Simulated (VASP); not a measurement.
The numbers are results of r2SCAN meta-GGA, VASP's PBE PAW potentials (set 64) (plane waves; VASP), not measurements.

A VASP calculation is set up with these files.

**KPOINTS**
```
Automatic mesh
0
Gamma
11 11 11
0 0 0
```

### INCAR
```
ALGO = Normal
EDIFF = 1E-7
ENCUT = 520
ISIF = 2
ISMEAR = 1
LASPH = .TRUE.
LCHARG = .FALSE.
LMAXMIX = 6
LMIXTAU = .TRUE.
LREAL = .FALSE.
LWAVE = .FALSE.
METAGGA = R2SCAN
NELM = 100
PREC = Accurate
SIGMA = 0.1
SYSTEM = HgS
```

### POSCAR
```
HgS
5.8773290
  0.0000000000   0.4999999664   0.4999999664
  0.4999999664   0.0000000000   0.4999999664
  0.4999999664   0.4999999664   0.0000000000
Hg S
1 1
Cartesian
  0.0000000000   0.0000000000   0.0000000000
  0.2499999832   0.2499999832   0.2499999832
```

POTCAR, in this order: Hg S (PBE.64 set). Program: vasp_std.

The resulting files:

File OUTCAR:
```
 ion  position               nearest neighbor table
   1  0.000  0.000  0.000-   2 2.54   2 2.54   2 2.54   2 2.54
   2  0.250  0.250  0.250-   1 2.54   1 2.54   1 2.54   1 2.54
  LATTYP: Found a face centered cubic cell.
 ALAT       =     5.8773286054
 Subroutine PRICEL returns:
 Original cell was already a primitive cell.
 Subroutine GETGRP returns: Found 24 space group operations
The static configuration has the point symmetry T_d .
The dynamic configuration has the point symmetry T_d .
 Subroutine INISYM returns: Found 24 space group operations
 Subroutine IBZKPT returns following result:
 Found     56 irreducible k-points:

 Following reciprocal coordinates:
            Coordinates               Weight
  0.000000  0.000000  0.000000      1.000000
  0.090909  0.000000  0.000000      8.000000
  0.181818  0.000000  0.000000      8.000000
  0.272727  0.000000  0.000000      8.000000
  0.363636  0.000000  0.000000      8.000000
  0.454545  0.000000  0.000000      8.000000
  0.090909  0.090909  0.000000      6.000000
  0.181818  0.090909  0.000000     24.000000
  0.272727  0.090909  0.000000     24.000000
  0.363636  0.090909  0.000000     24.000000
  0.454545  0.090909  0.000000     24.000000
 -0.454545  0.090909  0.000000     24.000000
 -0.363636  0.090909  0.000000     24.000000
 -0.272727  0.090909  0.000000     24.000000
 -0.181818  0.090909  0.000000     24.000000
 -0.090909  0.090909  0.000000     12.000000
  0.181818  0.181818  0.000000      6.000000
  0.272727  0.181818  0.000000     24.000000
  0.363636  0.181818  0.000000     24.000000
  0.454545  0.181818  0.000000     24.000000
 -0.454545  0.181818  0.000000     24.000000
 -0.363636  0.181818  0.000000     24.000000
 -0.272727  0.181818  0.000000     24.000000
 -0.181818  0.181818  0.000000     12.000000
...
```

OSZICAR:
```
       N       E                     dE             d eps       ncg     rms          rms(c)
DAV:   1     0.596550057405E+02    0.59655E+02   -0.89744E+03  1464   0.127E+03
DAV:   2    -0.583579587048E+02   -0.11801E+03   -0.11172E+03  1631   0.293E+02
DAV:   3    -0.634384626282E+02   -0.50805E+01   -0.50568E+01  1776   0.628E+01
DAV:   4    -0.634754872815E+02   -0.37025E-01   -0.37015E-01  1571   0.557E+00
DAV:   5    -0.634760042675E+02   -0.51699E-03   -0.51698E-03  1781   0.653E-01    0.105E+01
DAV:   6    -0.576277036849E+02    0.58483E+01   -0.38255E+00  1471   0.318E+01    0.118E+01
DAV:   7    -0.576400290943E+02   -0.12325E-01   -0.35456E-01  1456   0.737E+00    0.696E+00
DAV:   8    -0.575804702079E+02    0.59559E-01   -0.28138E-01  1456   0.510E+00    0.146E+00
DAV:   9    -0.577285810365E+02   -0.14811E+00   -0.11787E-01  1456   0.351E+00    0.468E-01
DAV:  10    -0.577298400009E+02   -0.12590E-02   -0.89157E-03  1541   0.102E+00    0.231E-01
DAV:  11    -0.577286301706E+02    0.12098E-02   -0.33415E-03  1526   0.632E-01    0.198E-01
DAV:  12    -0.577316179707E+02   -0.29878E-02   -0.47312E-03  1466   0.655E-01    0.689E-02
DAV:  13    -0.577292680207E+02    0.23499E-02   -0.79846E-04  1471   0.304E-01    0.770E-02
DAV:  14    -0.577304361439E+02   -0.11681E-02   -0.56362E-05  1506   0.741E-02    0.641E-02
DAV:  15    -0.577315878573E+02   -0.11517E-02   -0.95820E-05  1476   0.954E-02    0.651E-02
DAV:  16    -0.577325685830E+02   -0.98073E-03   -0.52163E-04  1456   0.227E-01    0.121E-02
DAV:  17    -0.577325727496E+02   -0.41667E-05   -0.16632E-05  1641   0.323E-02    0.177E-02
DAV:  18    -0.577325765896E+02   -0.38400E-05   -0.14923E-06  1481   0.133E-02    0.130E-02
DAV:  19    -0.577325758546E+02    0.73499E-06   -0.33609E-07  1511   0.523E-03    0.313E-03
DAV:  20    -0.577325762748E+02   -0.42020E-06   -0.15756E-07  1118   0.536E-03    0.194E-03
DAV:  21    -0.577325766774E+02   -0.40261E-06   -0.17042E-07  1290   0.434E-03    0.460E-04
DAV:  22    -0.577325767061E+02   -0.28622E-07   -0.10800E-08   778   0.120E-03
   1 F= -.57732577E+02 E0= -.57732624E+02  d E =0.143285E-03
```

File OUTCAR:
```
------------------------ aborting loop because EDIFF is reached ----------------------------------------
  FORCE on cell =-STRESS in cart. coord.  units (eV):
  Direction    XX          YY          ZZ          XY          YZ          ZX
  --------------------------------------------------------------------------------------
  Total        0.6027499      0.6027499      0.6027499      0.0000000     -0.0000000     -0.0000000
  in kB       19.0268909     19.0268909     19.0268909      0.0000000     -0.0000000     -0.0000000
  external PRESSURE =      19.0268909 kB  Pullay stress =       0.0000000 kB
  volume of cell :       50.76
      direct lattice vectors                 reciprocal lattice vectors
     0.000000000  2.938664303  2.938664303    -0.170145327  0.170145327  0.170145327
     2.938664303  0.000000000  2.938664303     0.170145327 -0.170145327  0.170145327
     2.938664303  2.938664303  0.000000000     0.170145327  0.170145327 -0.170145327
 POSITION                                       TOTAL-FORCE (eV/Angst)
 -----------------------------------------------------------------------------------
      0.00000      0.00000      0.00000         0.000000     -0.000000      0.000000
      1.46933      1.46933      1.46933        -0.000000      0.000000     -0.000000
 -----------------------------------------------------------------------------------
    total drift:                                0.000000      0.000000      0.000000
  FREE ENERGIE OF THE ION-ELECTRON SYSTEM (eV)
  ---------------------------------------------------
  free  energy   TOTEN  =       -57.7325767061 eV

  energy  without entropy=      -57.7327199909  energy(sigma->0) =      -57.73262447
```
(Selected blocks of OUTCAR.)

The compound is HgS in the zinc blende structure, metacinnabar; cinnabar is the stable form. This cell is one point of a volume scan, at 0.97 of the reference volume.
